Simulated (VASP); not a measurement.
VASP runs on Ga₂O₃ (space group C2/m) share one base input (PBE GGA, plane waves, VASP's PBE PAW potentials (set 64)) and change the settings named in each case.

### POSCAR
```
Ga2O3
1.0
  6.1402350000  -1.5237850000   0.0000000000
  6.1402350000   1.5237850000   0.0000000000
 -1.3841270000   0.0000000000   5.6503500000
Ga O
4 6
Direct
  0.3411600000   0.3411600000   0.6852700000
  0.6588400000   0.6588400000   0.3147300000
  0.9095300000   0.9095300000   0.2052100000
  0.0904700000   0.0904700000   0.7947900000
  0.5035300000   0.5035300000   0.7433400000
  0.4964700000   0.4964700000   0.2566600000
  0.8266300000   0.8266300000   0.4367700000
  0.1733700000   0.1733700000   0.5632300000
  0.1645000000   0.1645000000   0.1091500000
  0.8355000000   0.8355000000   0.8908500000
```

**KPOINTS**
```
Automatic mesh
0
Gamma
6 6 3
0 0 0
```

### INCAR
```
SYSTEM = Ga2O3
PREC = Accurate
ENCUT = 400
EDIFF = 1E-6
NELM = 100
ALGO = Normal
LREAL = .FALSE.
LASPH = .TRUE.
ISMEAR = 0
SIGMA = 0.01
GGA = PE
LMAXMIX = 4
LWAVE = .FALSE.
LCHARG = .FALSE.
ISIF = 2
```

POTCAR, in this order: Ga_d O (PBE.64 set). Program: vasp_std.

```json
[
 {"change": "base run", "E(σ→0) (eV/atom)": "-5.9692", "pressure (GPa)": "1.54", "largest force (eV/Å)": "0.158"},
 {"change": "ISYM = 0", "E(σ→0) (eV/atom)": "-5.9692", "pressure (GPa)": "1.46", "largest force (eV/Å)": "0.158"},
 {"change": "IVDW = 10", "E(σ→0) (eV/atom)": "-6.2534", "pressure (GPa)": "[?]", "largest force (eV/Å)": "[?]"},
 {"change": "NBANDS = 48", "E(σ→0) (eV/atom)": "-5.9692", "pressure (GPa)": "1.51", "largest force (eV/Å)": "0.158"},
 {"change": "KPOINTS 4×4×3 Γ-centred mesh", "E(σ→0) (eV/atom)": "-5.9676", "pressure (GPa)": "1.47", "largest force (eV/Å)": "0.156"},
 {"change": "ENCUT = 280", "E(σ→0) (eV/atom)": "-6.0345", "pressure (GPa)": "-52.40", "largest force (eV/Å)": "0.226"}
]
```

Task: Fill in the missing entries.

Result: 
- IVDW = 10, pressure (GPa): -1.51
- IVDW = 10, largest force (eV/Å): 0.193

IVDW = 10 adds the D2 dispersion energy to the same PBE energy, so these two energies can be compared. The pressures include Pulay stress from the finite plane-wave basis: at 280 eV, far too low a cutoff for this oxide, it makes up most of the pressure, and the lower energy there is an artefact too. At 400 eV some of it can remain, so the small pressures, signs included, aren't converged values.

Left out are runs that ran out of time, are held back, or changed the cell or the kind of run, fixed moments of cells without a moment, rows past the twelfth, gaps on odd meshes, pressures of charged cells and columns that move by less than the noise.

The structure comes from a computed database's Ga2O3 entry; how it stands against other phases isn't given here. The cell was not relaxed at this level, forces remain on its atoms.
